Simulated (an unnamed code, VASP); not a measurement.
# InGaAs2: VASP beside the unnamed code, part 2 of 3

Wanted: the spread between two codes on one cell, functional and k mesh. The cell is generated by rule, not measured, and may not be a known phase. The cell is taken from a series of runs on this material, whose earlier steps may have relaxed, scaled, displaced or heated it; both programs get it as it stands.

VASP 6.6.1 and the unnamed code.

So far: Starting point; the unnamed code: zone-centre phonons, LDA.

### Step 3. VASP: zone-centre phonons, LDA

Level of this step: LDA; plane waves and PAW (In_d, As, Ga_d); invented cell (VASP).

The same cell, functional (in two slightly different forms) and mesh now go to VASP, with its own data sets.

Lines of VASP's logs that name or quote its potential files are left out.

INCAR

```
SYSTEM = InGaAs2
PREC = Accurate
ENCUT = 500
EDIFF = 1E-08
NELM = 120
ISMEAR = 0
SIGMA = 0.01
LREAL = .FALSE.
ALGO = Normal
GGA = PW92
NBANDS = 24
LORBIT = 11
LWAVE = .FALSE.
LCHARG = .FALSE.
ISIF = 2
ISYM = 2
IBRION = 8
LASPH = .TRUE.
GGA_COMPAT = .FALSE.
EFERMI = MIDGAP
KPAR = 2
```

POSCAR

```
InGaAs2
1.0
    4.0998413421      0.0000000000      0.0000000000
    0.0000000000      4.0998413421      0.0000000000
    0.0000000000      0.0000000000      5.8501832910
In As Ga
1 2 1
Direct
    0.0000000000      0.0000000000      0.0000000000
    0.5000000000      0.0000000000      0.2698602301
    0.0000000000      0.5000000000      0.7301397699
    0.5000000000      0.5000000000      0.5000000000
```

KPOINTS

```
Points of the shifted mesh
320
Reciprocal
 0.0625000000  0.0625000000  0.1000000000 1
 0.0625000000  0.0625000000  0.3000000000 1
 0.0625000000  0.0625000000  0.5000000000 1
 0.0625000000  0.0625000000  0.7000000000 1
 0.0625000000  0.0625000000  0.9000000000 1
 0.0625000000  0.1875000000  0.1000000000 1
 0.0625000000  0.1875000000  0.3000000000 1
 0.0625000000  0.1875000000  0.5000000000 1
 0.0625000000  0.1875000000  0.7000000000 1
 0.0625000000  0.1875000000  0.9000000000 1
 0.0625000000  0.3125000000  0.1000000000 1
 0.0625000000  0.3125000000  0.3000000000 1
 0.0625000000  0.3125000000  0.5000000000 1
 0.0625000000  0.3125000000  0.7000000000 1
 0.0625000000  0.3125000000  0.9000000000 1
 0.0625000000  0.4375000000  0.1000000000 1
 0.0625000000  0.4375000000  0.3000000000 1
 0.0625000000  0.4375000000  0.5000000000 1
 0.0625000000  0.4375000000  0.7000000000 1
 0.0625000000  0.4375000000  0.9000000000 1
 0.0625000000  0.5625000000  0.1000000000 1
 0.0625000000  0.5625000000  0.3000000000 1
 0.0625000000  0.5625000000  0.5000000000 1
 0.0625000000  0.5625000000  0.7000000000 1
 0.0625000000  0.5625000000  0.9000000000 1
 0.0625000000  0.6875000000  0.1000000000 1
 0.0625000000  0.6875000000  0.3000000000 1
 0.0625000000  0.6875000000  0.5000000000 1
 0.0625000000  0.6875000000  0.7000000000 1
 0.0625000000  0.6875000000  0.9000000000 1
 0.0625000000  0.8125000000  0.1000000000 1
 0.0625000000  0.8125000000  0.3000000000 1
 0.0625000000  0.8125000000  0.5000000000 1
 0.0625000000  0.8125000000  0.7000000000 1
 0.0625000000  0.8125000000  0.9000000000 1
 0.0625000000  0.9375000000  0.1000000000 1
 0.0625000000  0.9375000000  0.3000000000 1
 0.0625000000  0.9375000000  0.5000000000 1
 0.0625000000  0.9375000000  0.7000000000 1
 0.0625000000  0.9375000000  0.9000000000 1
 0.1875000000  0.0625000000  0.1000000000 1
 0.1875000000  0.0625000000  0.3000000000 1
 0.1875000000  0.0625000000  0.5000000000 1
 0.1875000000  0.0625000000  0.7000000000 1
 0.1875000000  0.0625000000  0.9000000000 1
 0.1875000000  0.1875000000  0.1000000000 1
 0.1875000000  0.1875000000  0.3000000000 1
 0.1875000000  0.1875000000  0.5000000000 1
 0.1875000000  0.1875000000  0.7000000000 1
 0.1875000000  0.1875000000  0.9000000000 1
 0.1875000000  0.3125000000  0.1000000000 1
 0.1875000000  0.3125000000  0.3000000000 1
 0.1875000000  0.3125000000  0.5000000000 1
 0.1875000000  0.3125000000  0.7000000000 1
 0.1875000000  0.3125000000  0.9000000000 1
 0.1875000000  0.4375000000  0.1000000000 1
 0.1875000000  0.4375000000  0.3000000000 1
 0.1875000000  0.4375000000  0.5000000000 1
 0.1875000000  0.4375000000  0.7000000000 1
 0.1875000000  0.4375000000  0.9000000000 1
 0.1875000000  0.5625000000  0.1000000000 1
 0.1875000000  0.5625000000  0.3000000000 1
 0.1875000000  0.5625000000  0.5000000000 1
 0.1875000000  0.5625000000  0.7000000000 1
 0.1875000000  0.5625000000  0.9000000000 1
 0.1875000000  0.6875000000  0.1000000000 1
 0.1875000000  0.6875000000  0.3000000000 1
 0.1875000000  0.6875000000  0.5000000000 1
 0.1875000000  0.6875000000  0.7000000000 1
 0.1875000000  0.6875000000  0.9000000000 1
 0.1875000000  0.8125000000  0.1000000000 1
 0.1875000000  0.8125000000  0.3000000000 1
 0.1875000000  0.8125000000  0.5000000000 1
 0.1875000000  0.8125000000  0.7000000000 1
 0.1875000000  0.8125000000  0.9000000000 1
 0.1875000000  0.9375000000  0.1000000000 1
 0.1875000000  0.9375000000  0.3000000000 1
 0.1875000000  0.9375000000  0.5000000000 1
 0.1875000000  0.9375000000  0.7000000000 1
 0.1875000000  0.9375000000  0.9000000000 1
 0.3125000000  0.0625000000  0.1000000000 1
 0.3125000000  0.0625000000  0.3000000000 1
 0.3125000000  0.0625000000  0.5000000000 1
 0.3125000000  0.0625000000  0.7000000000 1
 0.3125000000  0.0625000000  0.9000000000 1
 0.3125000000  0.1875000000  0.1000000000 1
 0.3125000000  0.1875000000  0.3000000000 1
 0.3125000000  0.1875000000  0.5000000000 1
 0.3125000000  0.1875000000  0.7000000000 1
 0.3125000000  0.1875000000  0.9000000000 1
 0.3125000000  0.3125000000  0.1000000000 1
 0.3125000000  0.3125000000  0.3000000000 1
 0.3125000000  0.3125000000  0.5000000000 1
 0.3125000000  0.3125000000  0.7000000000 1
 0.3125000000  0.3125000000  0.9000000000 1
 0.3125000000  0.4375000000  0.1000000000 1
 0.3125000000  0.4375000000  0.3000000000 1
 0.3125000000  0.4375000000  0.5000000000 1
 0.3125000000  0.4375000000  0.7000000000 1
 0.3125000000  0.4375000000  0.9000000000 1
 0.3125000000  0.5625000000  0.1000000000 1
 0.3125000000  0.5625000000  0.3000000000 1
 0.3125000000  0.5625000000  0.5000000000 1
 0.3125000000  0.5625000000  0.7000000000 1
 0.3125000000  0.5625000000  0.9000000000 1
 0.3125000000  0.6875000000  0.1000000000 1
 0.3125000000  0.6875000000  0.3000000000 1
 0.3125000000  0.6875000000  0.5000000000 1
 0.3125000000  0.6875000000  0.7000000000 1
 0.3125000000  0.6875000000  0.9000000000 1
 0.3125000000  0.8125000000  0.1000000000 1
 0.3125000000  0.8125000000  0.3000000000 1
 0.3125000000  0.8125000000  0.5000000000 1
 0.3125000000  0.8125000000  0.7000000000 1
 0.3125000000  0.8125000000  0.9000000000 1
 0.3125000000  0.9375000000  0.1000000000 1
 0.3125000000  0.9375000000  0.3000000000 1
 0.3125000000  0.9375000000  0.5000000000 1
 0.3125000000  0.9375000000  0.7000000000 1
 0.3125000000  0.9375000000  0.9000000000 1
 0.4375000000  0.0625000000  0.1000000000 1
 0.4375000000  0.0625000000  0.3000000000 1
 0.4375000000  0.0625000000  0.5000000000 1
 0.4375000000  0.0625000000  0.7000000000 1
 0.4375000000  0.0625000000  0.9000000000 1
 0.4375000000  0.1875000000  0.1000000000 1
 0.4375000000  0.1875000000  0.3000000000 1
 0.4375000000  0.1875000000  0.5000000000 1
 0.4375000000  0.1875000000  0.7000000000 1
 0.4375000000  0.1875000000  0.9000000000 1
 0.4375000000  0.3125000000  0.1000000000 1
 0.4375000000  0.3125000000  0.3000000000 1
 0.4375000000  0.3125000000  0.5000000000 1
 0.4375000000  0.3125000000  0.7000000000 1
 0.4375000000  0.3125000000  0.9000000000 1
 0.4375000000  0.4375000000  0.1000000000 1
 0.4375000000  0.4375000000  0.3000000000 1
 0.4375000000  0.4375000000  0.5000000000 1
 0.4375000000  0.4375000000  0.7000000000 1
 0.4375000000  0.4375000000  0.9000000000 1
 0.4375000000  0.5625000000  0.1000000000 1
 0.4375000000  0.5625000000  0.3000000000 1
 0.4375000000  0.5625000000  0.5000000000 1
 0.4375000000  0.5625000000  0.7000000000 1
 0.4375000000  0.5625000000  0.9000000000 1
 0.4375000000  0.6875000000  0.1000000000 1
 0.4375000000  0.6875000000  0.3000000000 1
 0.4375000000  0.6875000000  0.5000000000 1
 0.4375000000  0.6875000000  0.7000000000 1
 0.4375000000  0.6875000000  0.9000000000 1
 0.4375000000  0.8125000000  0.1000000000 1
 0.4375000000  0.8125000000  0.3000000000 1
 0.4375000000  0.8125000000  0.5000000000 1
 0.4375000000  0.8125000000  0.7000000000 1
 0.4375000000  0.8125000000  0.9000000000 1
 0.4375000000  0.9375000000  0.1000000000 1
 0.4375000000  0.9375000000  0.3000000000 1
 0.4375000000  0.9375000000  0.5000000000 1
 0.4375000000  0.9375000000  0.7000000000 1
 0.4375000000  0.9375000000  0.9000000000 1
 0.5625000000  0.0625000000  0.1000000000 1
 0.5625000000  0.0625000000  0.3000000000 1
 0.5625000000  0.0625000000  0.5000000000 1
 0.5625000000  0.0625000000  0.7000000000 1
 0.5625000000  0.0625000000  0.9000000000 1
 0.5625000000  0.1875000000  0.1000000000 1
 0.5625000000  0.1875000000  0.3000000000 1
 0.5625000000  0.1875000000  0.5000000000 1
 0.5625000000  0.1875000000  0.7000000000 1
 0.5625000000  0.1875000000  0.9000000000 1
 0.5625000000  0.3125000000  0.1000000000 1
 0.5625000000  0.3125000000  0.3000000000 1
 0.5625000000  0.3125000000  0.5000000000 1
 0.5625000000  0.3125000000  0.7000000000 1
 0.5625000000  0.3125000000  0.9000000000 1
 0.5625000000  0.4375000000  0.1000000000 1
 0.5625000000  0.4375000000  0.3000000000 1
 0.5625000000  0.4375000000  0.5000000000 1
 0.5625000000  0.4375000000  0.7000000000 1
 0.5625000000  0.4375000000  0.9000000000 1
 0.5625000000  0.5625000000  0.1000000000 1
 0.5625000000  0.5625000000  0.3000000000 1
 0.5625000000  0.5625000000  0.5000000000 1
 0.5625000000  0.5625000000  0.7000000000 1
 0.5625000000  0.5625000000  0.9000000000 1
 0.5625000000  0.6875000000  0.1000000000 1
 0.5625000000  0.6875000000  0.3000000000 1
 0.5625000000  0.6875000000  0.5000000000 1
 0.5625000000  0.6875000000  0.7000000000 1
 0.5625000000  0.6875000000  0.9000000000 1
 0.5625000000  0.8125000000  0.1000000000 1
 0.5625000000  0.8125000000  0.3000000000 1
 0.5625000000  0.8125000000  0.5000000000 1
 0.5625000000  0.8125000000  0.7000000000 1
 0.5625000000  0.8125000000  0.9000000000 1
 0.5625000000  0.9375000000  0.1000000000 1
 0.5625000000  0.9375000000  0.3000000000 1
 0.5625000000  0.9375000000  0.5000000000 1
 0.5625000000  0.9375000000  0.7000000000 1
 0.5625000000  0.9375000000  0.9000000000 1
 0.6875000000  0.0625000000  0.1000000000 1
 0.6875000000  0.0625000000  0.3000000000 1
 0.6875000000  0.0625000000  0.5000000000 1
 0.6875000000  0.0625000000  0.7000000000 1
 0.6875000000  0.0625000000  0.9000000000 1
 0.6875000000  0.1875000000  0.1000000000 1
 0.6875000000  0.1875000000  0.3000000000 1
 0.6875000000  0.1875000000  0.5000000000 1
 0.6875000000  0.1875000000  0.7000000000 1
 0.6875000000  0.1875000000  0.9000000000 1
 0.6875000000  0.3125000000  0.1000000000 1
 0.6875000000  0.3125000000  0.3000000000 1
 0.6875000000  0.3125000000  0.5000000000 1
 0.6875000000  0.3125000000  0.7000000000 1
 0.6875000000  0.3125000000  0.9000000000 1
 0.6875000000  0.4375000000  0.1000000000 1
 0.6875000000  0.4375000000  0.3000000000 1
 0.6875000000  0.4375000000  0.5000000000 1
 0.6875000000  0.4375000000  0.7000000000 1
 0.6875000000  0.4375000000  0.9000000000 1
 0.6875000000  0.5625000000  0.1000000000 1
 0.6875000000  0.5625000000  0.3000000000 1
 0.6875000000  0.5625000000  0.5000000000 1
 0.6875000000  0.5625000000  0.7000000000 1
 0.6875000000  0.5625000000  0.9000000000 1
 0.6875000000  0.6875000000  0.1000000000 1
 0.6875000000  0.6875000000  0.3000000000 1
 0.6875000000  0.6875000000  0.5000000000 1
 0.6875000000  0.6875000000  0.7000000000 1
 0.6875000000  0.6875000000  0.9000000000 1
 0.6875000000  0.8125000000  0.1000000000 1
 0.6875000000  0.8125000000  0.3000000000 1
 0.6875000000  0.8125000000  0.5000000000 1
 0.6875000000  0.8125000000  0.7000000000 1
 0.6875000000  0.8125000000  0.9000000000 1
 0.6875000000  0.9375000000  0.1000000000 1
 0.6875000000  0.9375000000  0.3000000000 1
 0.6875000000  0.9375000000  0.5000000000 1
 0.6875000000  0.9375000000  0.7000000000 1
 0.6875000000  0.9375000000  0.9000000000 1
 0.8125000000  0.0625000000  0.1000000000 1
 0.8125000000  0.0625000000  0.3000000000 1
 0.8125000000  0.0625000000  0.5000000000 1
 0.8125000000  0.0625000000  0.7000000000 1
 0.8125000000  0.0625000000  0.9000000000 1
 0.8125000000  0.1875000000  0.1000000000 1
 0.8125000000  0.1875000000  0.3000000000 1
 0.8125000000  0.1875000000  0.5000000000 1
 0.8125000000  0.1875000000  0.7000000000 1
 0.8125000000  0.1875000000  0.9000000000 1
 0.8125000000  0.3125000000  0.1000000000 1
 0.8125000000  0.3125000000  0.3000000000 1
 0.8125000000  0.3125000000  0.5000000000 1
 0.8125000000  0.3125000000  0.7000000000 1
 0.8125000000  0.3125000000  0.9000000000 1
 0.8125000000  0.4375000000  0.1000000000 1
 0.8125000000  0.4375000000  0.3000000000 1
 0.8125000000  0.4375000000  0.5000000000 1
 0.8125000000  0.4375000000  0.7000000000 1
 0.8125000000  0.4375000000  0.9000000000 1
 0.8125000000  0.5625000000  0.1000000000 1
 0.8125000000  0.5625000000  0.3000000000 1
 0.8125000000  0.5625000000  0.5000000000 1
 0.8125000000  0.5625000000  0.7000000000 1
 0.8125000000  0.5625000000  0.9000000000 1
 0.8125000000  0.6875000000  0.1000000000 1
 0.8125000000  0.6875000000  0.3000000000 1
 0.8125000000  0.6875000000  0.5000000000 1
 0.8125000000  0.6875000000  0.7000000000 1
 0.8125000000  0.6875000000  0.9000000000 1
 0.8125000000  0.8125000000  0.1000000000 1
 0.8125000000  0.8125000000  0.3000000000 1
 0.8125000000  0.8125000000  0.5000000000 1
 0.8125000000  0.8125000000  0.7000000000 1
 0.8125000000  0.8125000000  0.9000000000 1
 0.8125000000  0.9375000000  0.1000000000 1
 0.8125000000  0.9375000000  0.3000000000 1
 0.8125000000  0.9375000000  0.5000000000 1
 0.8125000000  0.9375000000  0.7000000000 1
 0.8125000000  0.9375000000  0.9000000000 1
 0.9375000000  0.0625000000  0.1000000000 1
 0.9375000000  0.0625000000  0.3000000000 1
 0.9375000000  0.0625000000  0.5000000000 1
 0.9375000000  0.0625000000  0.7000000000 1
 0.9375000000  0.0625000000  0.9000000000 1
 0.9375000000  0.1875000000  0.1000000000 1
 0.9375000000  0.1875000000  0.3000000000 1
 0.9375000000  0.1875000000  0.5000000000 1
 0.9375000000  0.1875000000  0.7000000000 1
 0.9375000000  0.1875000000  0.9000000000 1
 0.9375000000  0.3125000000  0.1000000000 1
 0.9375000000  0.3125000000  0.3000000000 1
 0.9375000000  0.3125000000  0.5000000000 1
 0.9375000000  0.3125000000  0.7000000000 1
 0.9375000000  0.3125000000  0.9000000000 1
 0.9375000000  0.4375000000  0.1000000000 1
 0.9375000000  0.4375000000  0.3000000000 1
 0.9375000000  0.4375000000  0.5000000000 1
 0.9375000000  0.4375000000  0.7000000000 1
 0.9375000000  0.4375000000  0.9000000000 1
 0.9375000000  0.5625000000  0.1000000000 1
 0.9375000000  0.5625000000  0.3000000000 1
 0.9375000000  0.5625000000  0.5000000000 1
 0.9375000000  0.5625000000  0.7000000000 1
 0.9375000000  0.5625000000  0.9000000000 1
 0.9375000000  0.6875000000  0.1000000000 1
 0.9375000000  0.6875000000  0.3000000000 1
 0.9375000000  0.6875000000  0.5000000000 1
 0.9375000000  0.6875000000  0.7000000000 1
 0.9375000000  0.6875000000  0.9000000000 1
 0.9375000000  0.8125000000  0.1000000000 1
 0.9375000000  0.8125000000  0.3000000000 1
 0.9375000000  0.8125000000  0.5000000000 1
 0.9375000000  0.8125000000  0.7000000000 1
 0.9375000000  0.8125000000  0.9000000000 1
 0.9375000000  0.9375000000  0.1000000000 1
 0.9375000000  0.9375000000  0.3000000000 1
 0.9375000000  0.9375000000  0.5000000000 1
 0.9375000000  0.9375000000  0.7000000000 1
 0.9375000000  0.9375000000  0.9000000000 1
```

PAW data sets: In_d, As and Ga_d (LDA family, release 64).

On the command line:

```console
$ mpirun -np 2 vasp_std
```

What it wrote:

```text
[banner, memory and clock lines left out]
running    2 mpi-ranks, on    1 nodes
[...]
|                                                                             |
|               ----> ADVICE to this user running VASP <----                  |
|                                                                             |
|     You enforced a specific xc type in the INCAR file but a different       |
|     [... a line on the potential file left out ...]
|     I HOPE YOU KNOW WHAT YOU ARE DOING!                                     |
|                                                                             |

 LDA part: xc-table for (Slater(with rela. corr.)+PW92), standard interpolation
 POSCAR, INCAR and KPOINTS ok, starting setup
[...]
entering main loop
       N       E                     dE             d eps       ncg     rms          rms(c)
DAV:   1     0.268090443896E+03    0.26809E+03   -0.16486E+04 15400   0.183E+03
DAV:   2     0.986265882249E+01   -0.25823E+03   -0.25172E+03 16552   0.434E+02
DAV:   3    -0.181620051454E+02   -0.28025E+02   -0.27793E+02 19296   0.136E+02
DAV:   4    -0.190992831500E+02   -0.93728E+00   -0.93653E+00 18096   0.272E+01
[...]
DAV:  14    -0.185830298516E+02   -0.42415E-07   -0.34038E-07 19024   0.521E-03    0.262E-03
DAV:  15    -0.185830298340E+02    0.17611E-07   -0.96000E-08 20208   0.365E-03    0.743E-04
DAV:  16    -0.185830298344E+02   -0.40745E-09   -0.71156E-09 10808   0.591E-04
   1 F= -.18583030E+02 E0= -.18583030E+02  d E =0.000000E+00
 Linear response reoptimize wavefunctions to high precision
DAV:   1    -0.185830298339E+02    0.48476E-09   -0.18416E-09 12336   0.357E-04
DAV:   2    -0.185830298340E+02   -0.60936E-10   -0.48507E-10 10216   0.215E-04
 Linear response DOF=           7
 Linear response progress:
  Degree of freedom:   1/  7
       N       E                     dE             d eps       ncg     rms          rms(c)
RMM:   1    -0.236387801808E+00   -0.23639E+00   -0.70547E-02 22244   0.380E+00
RMM:   2    -0.238737238731E+00   -0.23494E-02   -0.17107E-02 26736   0.869E-01    0.103E-01
RMM:   3    -0.238820523355E+00   -0.83285E-04   -0.21785E-03 31308   0.322E-01    0.381E-02
RMM:   4    -0.238759784220E+00    0.60739E-04   -0.28073E-04 30816   0.128E-01    0.268E-02
[...]
RMM:  12    -0.238772579321E+00   -0.11226E-06   -0.15621E-08 32760   0.451E-04    0.423E-05
RMM:  13    -0.238772670073E+00   -0.90753E-07   -0.87580E-09 32784   0.255E-04    0.961E-05
RMM:  14    -0.238772662739E+00    0.73343E-08   -0.44563E-09 33277   0.149E-04    0.132E-04
 first order change of Fermi-energy   0.29405E-07
 force on displaced ion       1 direction 1 :  -7.755   0.000  -0.000
 Linear response progress:
  Degree of freedom:   2/  7
[...]
RMM:   2    -0.470125455428E-01    0.46554E-02   -0.77549E-03 27732   0.524E-01    0.834E-02
RMM:   3    -0.470330800715E-01   -0.20535E-04   -0.11443E-03 30264   0.245E-01    0.434E-02
RMM:   4    -0.471775595461E-01   -0.14448E-03   -0.31262E-04 30664   0.119E-01    0.762E-03
[...]
RMM:  13    -0.471730942442E-01    0.10352E-06    0.94466E-11 32052   0.918E-05    0.128E-05
RMM:  14    -0.471731046419E-01   -0.10398E-07   -0.14293E-10 32865   0.427E-05    0.150E-05
RMM:  15    -0.471731003235E-01    0.43184E-08    0.20872E-10 30736   0.213E-05    0.114E-05
 first order change of Fermi-energy   0.77947E-07
 force on displaced ion       2 direction 2 :   0.000  -8.844  -0.000
 Linear response progress:
  Degree of freedom:   5/  7
       N       E                     dE             d eps       ncg     rms          rms(c)
RMM:   1    -0.594223167863E-01   -0.59422E-01    0.24389E-02 30816   0.153E+00
RMM:   2    -0.527463423694E-01    0.66760E-02   -0.67205E-03 27788   0.550E-01    0.119E-01
RMM:   3    -0.529740316601E-01   -0.22769E-03   -0.14973E-03 29968   0.279E-01    0.526E-02
RMM:   4    -0.530865634316E-01   -0.11253E-03   -0.29362E-04 30204   0.118E-01    0.988E-03
[...]
RMM:  12    -0.530888249260E-01   -0.23637E-07    0.42299E-10 32030   0.320E-04    0.140E-04
RMM:  13    -0.530888453204E-01   -0.20394E-07    0.23702E-09 29756   0.228E-04    0.757E-04
RMM:  14    -0.530888484701E-01   -0.31497E-08    0.18550E-09 34124   0.913E-05    0.710E-04
 first order change of Fermi-energy   0.27665E-01
 force on displaced ion       2 direction 3 :   0.000   0.000 -10.374
 Linear response progress:
  Degree of freedom:   6/  7
       N       E                     dE             d eps       ncg     rms          rms(c)
RMM:   1    -0.168819418331E+00   -0.16882E+00    0.94732E-02 20384   0.700E+00
RMM:   2    -0.167799021757E+00    0.10204E-02   -0.39376E-02 27168   0.119E+00    0.408E-02
RMM:   3    -0.167533295599E+00    0.26573E-03   -0.43768E-03 30920   0.343E-01    0.314E-02
RMM:   4    -0.167472397399E+00    0.60898E-04   -0.59091E-04 30961   0.133E-01    0.172E-02
[...]
RMM:  10    -0.167414720102E+00    0.32717E-06   -0.11944E-07 31693   0.138E-03    0.310E-05
RMM:  11    -0.167414578445E+00    0.14166E-06   -0.53179E-08 31848   0.710E-04    0.261E-05
RMM:  12    -0.167414577614E+00    0.83099E-09   -0.15985E-08 33111   0.362E-04    0.438E-05
 first order change of Fermi-energy   0.46314E-07
 force on displaced ion       4 direction 1 :  -7.844   0.000   0.000
 Linear response progress:
  Degree of freedom:   7/  7
       N       E                     dE             d eps       ncg     rms          rms(c)
RMM:   1    -0.172430427736E+00   -0.17243E+00    0.13027E-01 20852   0.712E+00
RMM:   2    -0.171935393589E+00    0.49503E-03   -0.49768E-02 26629   0.120E+00    0.582E-02
RMM:   3    -0.170450435435E+00    0.14850E-02   -0.68475E-03 29278   0.435E-01    0.330E-02
RMM:   4    -0.170278057474E+00    0.17238E-03   -0.27940E-03 31201   0.220E-01    0.144E-02
[...]
RMM:  13    -0.170267763602E+00    0.37070E-06   -0.35352E-08 29930   0.312E-04    0.552E-05
RMM:  14    -0.170267830068E+00   -0.66466E-07   -0.56507E-08 31328   0.157E-04    0.392E-05
RMM:  15    -0.170267825036E+00    0.50314E-08   -0.33411E-08 33607   0.818E-05    0.526E-05
 first order change of Fermi-energy  -0.15964E-06
 force on displaced ion       4 direction 3 :   0.000   0.000 -10.706
 Linear response finished
```

(Part 2 of 3 ends here.)

[Lines on the potential files, build, host, timing and source positions are cut from VASP's logs without a mark.]

[Logs are printed without paths, hosts, clocks, repeated set-up lines and the standing remarks that a program may print on its own settings, such as how far it seeks lower states.]

[Hosts, paths, dates, database ids (printed as entryN), source tags and the programs' standing remarks are cut or masked in the printed files.]

[VASP runs that did not converge can be left out without a line of their own.]
